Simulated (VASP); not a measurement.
Method: PBEsol GGA, VASP's PBE PAW potentials (set 64) (plane waves; VASP).

VASP input:

**INCAR**
```
! general
SYSTEM  = SrSe
PREC    = Accurate
ENCUT   = 520
LREAL   = F
LASPH   = T

! electronic loop
EDIFF   = 1E-7
NELM    = 100
ALGO    = Normal
LMAXMIX = 4

! smearing
ISMEAR  = 0
SIGMA   = 0.05

! functional
GGA     = PS

! ions
ISIF    = 2

! output
LWAVE   = F
LCHARG  = F
```

### KPOINTS
```
Automatic mesh
0
Gamma
7 7 7
0 0 0
```

### POSCAR
```
SrSe
3.0715630
  0.0000000000   0.9999999594   0.9999999594
  0.9999999594   0.0000000000   0.9999999594
  0.9999999594   0.9999999594   0.0000000000
Sr Se
1 1
direct
  0.0000000000   0.0000000000   0.0000000000
  0.5000000000   0.5000000000   0.5000000000
```

POTCAR, in this order: Sr_sv Se (PBE.64 set). Program: vasp_std.

What VASP printed:

### OSZICAR
```
       N       E                     dE             d eps       ncg     rms          rms(c)
DAV:   1     0.721413250497E+02    0.72141E+02   -0.74345E+03   480   0.120E+03
DAV:   2    -0.540459578541E+01   -0.77546E+02   -0.70579E+02   604   0.213E+02
DAV:   3    -0.985014108452E+01   -0.44455E+01   -0.44076E+01   636   0.466E+01
DAV:   4    -0.100541111632E+02   -0.20397E+00   -0.20381E+00   748   0.901E+00
DAV:   5    -0.100566758051E+02   -0.25646E-02   -0.25643E-02   640   0.106E+00    0.182E+01
DAV:   6    -0.984035310537E+01    0.21632E+00   -0.40165E-01   580   0.350E+00    0.115E+01
DAV:   7    -0.983099627661E+01    0.93568E-02   -0.28582E-01   668   0.352E+00    0.158E+00
DAV:   8    -0.982497571652E+01    0.60206E-02   -0.44963E-02   576   0.113E+00    0.384E-01
DAV:   9    -0.982512849422E+01   -0.15278E-03   -0.13756E-03   604   0.284E-01    0.128E-01
DAV:  10    -0.982524420418E+01   -0.11571E-03   -0.11360E-04   608   0.793E-02    0.136E-02
DAV:  11    -0.982525185650E+01   -0.76523E-05   -0.94556E-06   692   0.217E-02    0.201E-02
DAV:  12    -0.982525252101E+01   -0.66452E-06   -0.99305E-07   628   0.703E-03    0.488E-03
DAV:  13    -0.982525250345E+01    0.17560E-07   -0.15259E-07   532   0.263E-03
   1 F= -.98252525E+01 E0= -.98252525E+01  d E =-.261584E-11
```

### OUTCAR
```
------------------------ aborting loop because EDIFF is reached ----------------------------------------
  FORCE on cell =-STRESS in cart. coord.  units (eV):
  Direction    XX          YY          ZZ          XY          YZ          ZX
  --------------------------------------------------------------------------------------
  Total        0.5315110      0.5315110      0.5315110      0.0000000     -0.0000000      0.0000000
  in kB       14.6931398     14.6931398     14.6931398      0.0000000     -0.0000000      0.0000000
  external PRESSURE =      14.6931398 kB  Pullay stress =       0.0000000 kB
  volume of cell :       57.96
      direct lattice vectors                 reciprocal lattice vectors
     0.000000000  3.071562875  3.071562875    -0.162783580  0.162783580  0.162783580
     3.071562875  0.000000000  3.071562875     0.162783580 -0.162783580  0.162783580
     3.071562875  3.071562875  0.000000000     0.162783580  0.162783580 -0.162783580
 POSITION                                       TOTAL-FORCE (eV/Angst)
 -----------------------------------------------------------------------------------
      0.00000      0.00000      0.00000         0.000000      0.000000     -0.000000
      3.07156      3.07156      3.07156         0.000000      0.000000      0.000000
 -----------------------------------------------------------------------------------
    total drift:                                0.000000     -0.000000     -0.000000
  FREE ENERGIE OF THE ION-ELECTRON SYSTEM (eV)
  ---------------------------------------------------
  free  energy   TOTEN  =        -9.8252525035 eV

  energy  without entropy=       -9.8252525035  energy(sigma->0) =       -9.82525250
```
(Selected blocks of OUTCAR.)

The compound is SrSe in the rock salt structure. This cell is one point of a volume scan, at 0.97 of the reference volume.
